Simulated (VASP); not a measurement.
Runs of VASP 6.6.1 on CaBeBC. It takes space group P3m1 (No. 156, trigonal). Conventional cell: a = 3.309 Å, b = 3.309 Å, c = 5.130 Å, α = 90.00°, β = 90.00°, γ = 120.00°. Ca (site symmetry 3m) has 3 C at 2.59 Å and 3 B at 2.73 Å as nearest neighbours. Around Be (site symmetry 3m) lie 3 C at 1.99 Å and 3 B at 2.10 Å. B (site symmetry 3m) has 1 C at 1.43 Å as nearest neighbours. Around C (site symmetry 3m) lie 1 B at 1.43 Å. The cell was built by a generator and needn't be a form met in nature.

```tsv
level	potentials or basis	cutoff (eV)	gap on the mesh (eV)	pressure (GPa)	relaxed volume (Å³/atom)	largest force (eV/Å)
PBE	VASP PAW PBE potentials, release 64 (Ca_sv_GW, Be_GW, B_GW, C_GW)	900	none	0.0	12.16	0.01
PBE	VASP PAW PBE potentials, release 64 (Ca_sv_GW, Be_sv_GW, B_GW, C_GW)	900	none	0.0	12.14	0.01
AM05	VASP PAW PBE potentials, release 64 (Ca_sv, Be, B, C)	600	none	0.0	11.90	-
PBE	VASP PAW PBE potentials, release 54 (Ca_sv, Be, B, C)	900	none	0.0	(b)	-
PBE+D2	VASP PAW PBE potentials, release 64 (Ca_sv, Be, B, C)	600	none	0.0	(a)	0.01
rev-vdW-DF2	VASP PAW PBE potentials, release 64 (Ca_sv, Be, B, C)	600	none	0.0	12.03	-
PBE	VASP PAW PBE potentials, release 64 (Ca_pv, Be, B, C)	900	none	0.0	12.18	0.01
PBE+TS	VASP PAW PBE potentials, release 64 (Ca_sv, Be, B, C)	600	none	0.0	11.37	0.01
```

Alike in all rows: task relaxation of cell and atoms; no spin polarisation; cell relaxed; k mesh 7 × 7 × 4; smearing fermi-dirac 0.05 eV.

Q: Fill in the values left out.

A: (a) 11.77; (b) 12.20.

Caveats: the PAW data sets were made with another functional, which shifts forces and pressure a little (some runs); atom-pairwise D2, TS and ULG terms overbind metals (some runs); pairwise dispersion overbinds metals, which lowers pressure and volume (some runs).

A gap of «none» marks a metal or a gap under the smearing width.

The runs don't all hold the same shells in valence.

Run times: 8 timed runs behind this (inputs of 4 atoms) took 2.1 to 10 min of wall time each (median 4.2 min), on one MPI rank of AMD EPYC 9R45 (Zen 5) or Intel Xeon Platinum 8488C (Sapphire Rapids). For example: PBE+D2 cell relaxation, 2.6 min; AM05 cell relaxation, 4.1 min; PBE cell relaxation (4 runs), 2.1 to 6.2 min each; rev-vdW-DF2 cell relaxation, 10 min. Launch command: `mpirun -np 1 vasp_std > vasp.out`. The times give a sense of scale, and aren't a controlled comparison. The hosts were shared, so the times are rough.
